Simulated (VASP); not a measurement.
Here is the system:

```
CELL_PARAMETERS angstrom
      0.00000     3.39694     3.27833
      3.38823     0.00000     3.27833
      3.38823     3.39694     0.00000
ATOMIC_POSITIONS crystal
  Sr 0.00000 0.00000 0.00000
  Te 0.49602 0.50398 0.50398
```

All values below come from PBE GGA, VASP's PBE PAW potentials (set 64) (plane waves; VASP). Run with 400 eV cut-off, 6×6×6 Γ-centred mesh, Gaussian smearing of 0.050 eV, potentials Sr_sv Te.

### Question
Give the force on each atom (eV/Å).

### Answer

```json
[
 {"atom": "Sr1", "Fx": "0.054", "Fy": "0.000", "Fz": "0.000"},
 {"atom": "Te2", "Fx": "-0.054", "Fy": "0.000", "Fz": "0.000"}
]
```

### Question
Give the stress tensor in GPa (positive for a compressed cell).

### Answer

```
-0.38   0.00   0.00
 0.00  -0.55   0.00
 0.00   0.00   1.96
```
The pressure is its mean diagonal, 0.34 GPa.

The compound is SrTe in the rock salt structure. The cell was not relaxed at this level, atoms are displaced from their ideal sites.
